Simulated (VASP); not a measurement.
Level of theory: PBEsol GGA, VASP's PBE PAW potentials (set 64) (plane waves; VASP).

Input for VASP

INCAR:
```
SYSTEM = HgS
PREC = Accurate
ENCUT = 500
EDIFF = 1E-6
NELM = 100
ALGO = Normal
LREAL = .FALSE.
LASPH = .TRUE.
ISMEAR = 1
SIGMA = 0.1
GGA = PS
LMAXMIX = 6
LWAVE = .FALSE.
LCHARG = .FALSE.
IBRION = 2
ISIF = 3
NSW = 40
EDIFFG = -0.02
PSTRESS = 300
```

File KPOINTS:
```
Automatic mesh
0
Gamma
11 11 11
0 0 0
```

### POSCAR
```
HgS
1.0
  0.0000000000   2.7525903332   2.7525903332
  2.7525903332   0.0000000000   2.7525903332
  2.7525903332   2.7525903332   0.0000000000
Hg S
1 1
direct
  0.0000000000   0.0000000000   0.0000000000
  0.2500000000   0.2500000000   0.2500000000
```

POTCAR, in this order: Hg S (PBE.64 set). Program: vasp_std.

Energy and stress use the plane-wave basis of the starting cell. Unless said otherwise, spin-orbit coupling is left out, though it shifts the bands of the heavy elements here.

Problem. What does the run give for the energy per atom (σ→0), volume per atom, band gap (on the k-mesh)?

Solution. 
```
Quantity                                                    Result
------------------------  ----------------------------------------
energy per atom (σ→0)                           -213.5 kJ/mol-atom
band gap (on the k-mesh)  none (metal, semimetal or under 0.01 eV)
volume per atom                                      19.64 Å³/atom
```

**OSZICAR**
```
...
   3 F= 0.29311598E+01 E0= 0.29311061E+01  d E =-.804505E-01
       N       E                     dE             d eps       ncg     rms          rms(c)
DAV:   1    -0.442618333422E+01    0.17002E-01   -0.18595E-02  1491   0.193E+00    0.224E-01
DAV:   2    -0.442532106552E+01    0.86227E-03   -0.19392E-03  1596   0.789E-01    0.123E-01
DAV:   3    -0.442523276286E+01    0.88303E-04   -0.24691E-04  1606   0.196E-01    0.102E-01
DAV:   4    -0.442522627591E+01    0.64870E-05   -0.25174E-05  1566   0.599E-02    0.128E-02
DAV:   5    -0.442522556918E+01    0.70673E-06   -0.63194E-06  1441   0.473E-02
   4 F= 0.29309715E+01 E0= 0.29309182E+01  d E =-.806388E-01
```

The compound is HgS in the zinc blende structure, metacinnabar; cinnabar is the stable form at ambient pressure. At the pressure used here, zinc blende is a hypothetical structure. This run relaxes it under an external pressure of 30 GPa. F and E0 in OSZICAR include the pressure–volume term; the energy per atom in the table leaves it out. Symmetry was kept, so distortions that lower it aren't found.
